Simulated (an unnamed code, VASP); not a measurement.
# LaAgO3 in two plane-wave programs, part 2 of 2

Aim: how closely do two programs agree when they are given the same cell, functional and k mesh? The cell is generated by rule, not measured, and may not be a known phase. The cell is taken from a series of runs on this material, whose earlier steps may have relaxed, scaled, displaced or heated it; both programs get it as it stands.

VASP 6.6.1 and the unnamed code.

So far: Set-up; the unnamed code: relaxation of cell and atoms, LDA; VASP: relaxation of cell and atoms, LDA.

## (3) VASP: relaxation of cell and atoms, LDA (continued)

Level of this step: VASP Kohn-Sham DFT of a periodic cell, LDA, VASP PAW LDA potentials, recommended; plane waves and PAW (La, Ag, O); invented cell (VASP).

Numbers of over 12 decimals in the logs are rounded to 6 here.

OUTCAR, selected parts (step 3):

```text
 ion  position               nearest neighbor table
   1  0.000  0.000  0.000-
   2  0.500  0.500  0.500-   3 2.23   4 2.23   5 2.23   3 2.23   4 2.23   5 2.23
   3  0.500  0.500  0.000-   2 2.23   2 2.23
   4  0.500  0.000  0.500-   2 2.23   2 2.23
   5  0.000  0.500  0.500-   2 2.23   2 2.23

----------------------------------------------------------------------------------------

  volume of cell :      89.0093

  direct lattice vectors                    reciprocal lattice vectors
     4.464900000  0.000000000  0.000000000     0.223969182  0.000000000  0.000000000
     0.000000000  4.464900000  0.000000000     0.000000000  0.223969182  0.000000000
     0.000000000  0.000000000  4.464900000     0.000000000  0.000000000  0.223969182

 Following reciprocal coordinates:
            Coordinates               Weight
  0.000000  0.000000  0.000000      1.000000
  0.166667  0.000000  0.000000      6.000000
  0.333333  0.000000  0.000000      6.000000
  0.500000  0.000000  0.000000      3.000000
  0.166667  0.166667  0.000000     12.000000
  0.333333  0.166667  0.000000     24.000000
  0.500000  0.166667  0.000000     12.000000
  0.333333  0.333333  0.000000     12.000000
  0.500000  0.333333  0.000000     12.000000
  0.500000  0.500000  0.000000      3.000000
  0.166667  0.166667  0.166667      8.000000
  0.333333  0.166667  0.166667     24.000000
  0.500000  0.166667  0.166667     12.000000
  0.333333  0.333333  0.166667     24.000000
  0.500000  0.333333  0.166667     24.000000
  0.500000  0.500000  0.166667      6.000000
  0.333333  0.333333  0.333333      8.000000
  0.500000  0.333333  0.333333     12.000000
  0.500000  0.500000  0.333333      6.000000
  0.500000  0.500000  0.500000      1.000000
   k-points           NKPTS =     20   k-points in BZ     NKDIM =     20   number of bands    NBANDS=     24
[...]
14       4.9397      2.00000
     15       5.1343      2.00000
     16       5.3087      2.00000
     17       5.7320      2.00000
     18       6.0811      2.00000
     19       6.3207      2.00000
     20       7.5585      2.00000
     21       8.8683      0.00000
     22      10.2300      0.00000
     23      10.3212      0.00000
     24      10.3840      0.00000

 k-point    13 :       0.5000    0.1667    0.1667
  band No.  band energies     occupation
      1     -24.0746      2.00000
      2     -10.6364      2.00000
      3      -9.6107      2.00000
      4      -9.4493      2.00000
      5      -7.7323      2.00000
      6      -7.3525      2.00000
      7      -7.1543      2.00000
      8       0.2033      2.00000
      9       1.7065      2.00000
     10       1.9812      2.00000
     11       2.0847      2.00000
     12       2.2134      2.00000
     13       3.0126      2.00000
     14       4.9227      2.00000
     15       5.0742      2.00000
     16       5.0858      2.00000
     17       5.7059      2.00000
     18       6.4052      2.00000
     19       6.6823      2.00000
     20       7.4832      2.00000
     21       9.2826      0.00000
     22      10.2365      0.00000
     23      10.3731      0.00000
     24      10.3917      0.00000

 k-point    14 :       0.3333    0.3333    0.1667
  band No.  band energies     occupation
      1     -24.0659      2.00000
      2     -10.3576      2.00000
      3      -9.7692      2.00000
      4      -9.4840      2.00000
      5      -7.7070      2.00000
      6      -7.4664      2.00000
      7      -7.2085      2.00000
      8       0.6218      2.00000
      9       0.9015      2.00000
     10       1.5067      2.00000
     11       2.0333      2.00000
     12       2.1040      2.00000
     13       2.7151      2.00000
     14       5.1010      2.00000
     15       5.5097      2.00000
     16       5.9476      2.00000
     17       5.9754      2.00000
     18       6.1913      2.00000
     19       6.3207      2.00000
     20       8.0682      1.88057
     21       9.8238      0.00000
     22      10.2595      0.00000
     23      10.2869      0.00000
     24      10.3843      0.00000

 k-point    15 :       0.5000    0.3333    0.1667
  band No.  band energies     occupation
      1     -24.0564      2.00000
      2     -10.2675      2.00000
      3      -9.7654      2.00000
      4      -9.5067      2.00000
      5      -7.7444      2.00000
      6      -7.3388      2.00000
      7      -7.3382      2.00000
      8       0.1802      2.00000
      9       0.8067      2.00000
     10       1.3325      2.00000
     11       1.9720      2.00000
     12       2.0103      2.00000
     13       2.6773      2.00000
     14       5.3175      2.00000
     15       5.3917      2.00000
     16       5.9513      2.00000
     17       6.1966      2.00000
     18       6.3169      2.00000
     19       6.5923      2.00000
     20       8.0812      1.78379
     21      10.1381      0.00000
     22      10.2775      0.00000
     23      10.3834      0.00000
     24      10.4193      0.00000

------------------------ aborting loop because EDIFF is reached ----------------------------------------

  FORCE on cell =-STRESS in cart. coord.  units (eV):
  Direction    XX          YY          ZZ          XY          YZ          ZX
  --------------------------------------------------------------------------------------
  augment    71.69551    71.69551    71.69551     0.00000    -0.00000     0.00000
  -------------------------------------------------------------------------------------
  Total        0.0029417      0.0029417      0.0029417     -0.0000000     -0.0000000     -0.0000000
  in kB        0.0739560      0.0739560      0.0739560     -0.0000000     -0.0000000     -0.0000000
  external PRESSURE =       0.0739560 kB  Pullay stress =       0.0000000 kB

 VOLUME and BASIS-vectors are now :
 -----------------------------------------------------------------------------
  energy-cutoff  :      600.00
  volume of cell :       63.73
      direct lattice vectors                 reciprocal lattice vectors
     3.994358651 -0.000000000 -0.000000000     0.250353082 -0.000000000 -0.000000000
     0.000000000  3.994358651  0.000000000     0.000000000  0.250353082 -0.000000000
     0.000000000  0.000000000  3.994358651     0.000000000 -0.000000000  0.250353082

 POSITION                                       TOTAL-FORCE (eV/Angst)
 -----------------------------------------------------------------------------------
      0.00000      0.00000      0.00000        -0.000000     -0.000000      0.000000
      1.99718      1.99718      1.99718         0.000000      0.000000      0.000000
      1.99718      1.99718     -0.00000        -0.000000     -0.000000      0.000000
      1.99718      0.00000      1.99718        -0.000000      0.000000      0.000000
      0.00000      1.99718      1.99718         0.000000      0.000000      0.000000
 -----------------------------------------------------------------------------------
    total drift:                                0.000000      0.000000      0.000000

  FREE ENERGIE OF THE ION-ELECTRON SYSTEM (eV)
  ---------------------------------------------------
  free  energy   TOTEN  =       -34.7098359345 eV

  energy  without entropy=      -34.7066030867  energy(sigma->0) =      -34.70821951

 reached required accuracy - stopping structural energy minimisation

[... 5 further parts left out ...]
```

## (4) Side by side

Known differences besides the potentials themselves: the two LDA forms differ slightly; the data sets hold 48 valence electrons in the unnamed code (on its default PAW (the set named soft_2) files) and 40 in VASP; the cutoff is 420 eV in the unnamed code and 600 eV in VASP; VASP's log shows a relativistic correction to its local exchange, the unnamed code's none; the unnamed code adds a Pulay correction to the stress that steers its cell, VASP none. Total energies have different zeros and are not compared.

Both answers:

```
                                         quantity  unnamed  VASP  difference
                                      volume (Å³)   63.76  63.73     +0.04 %
edge a after relaxation, in the typed setting (Å)   3.995  3.994     +0.01 %
```

## (5) Results

| Quantity | Value |
| --- | --- |
| difference in volume (relaxation of cell and atoms, LDA) | 0.043 % |

The difference in volume is 0.043 % (relaxation of cell and atoms, LDA), within the 1.2 % picked in this series as the mark of a large difference, as far as the stopping tolerances let one tell. The data sets hold unlike numbers of valence electrons (48 in the unnamed code and 40 in VASP), so part of the differences may come from the potentials. Such differences can come from data sets, numerical settings and the points named under the comparisons, not from the functional's error against experiment.

Run times and hardware (cell relaxation, LDA, LaAgO3, 5 atoms, k-mesh 6×6×6), on shared hosts:

| program | cutoff | hardware | wall time |
| --- | --- | --- | --- |
| VASP | 600 eV | 1 MPI rank of an x86-64 processor (model not recorded) | not given |
| unnamed code | 420 eV | 4 threads of Arm Neoverse V1 | 6.1 s |

[Lines on the potential files, build, host, timing and source positions are cut from VASP's logs without a mark.]

[Logs are printed without paths, hosts, clocks, repeated set-up lines and the standing remarks that a program may print on its own settings, such as how far it seeks lower states.]

[Hosts, paths, dates, database ids (printed as entryN), source tags and the programs' standing remarks are cut or masked in the printed files.]

[VASP runs that did not converge can be left out without a line of their own.]
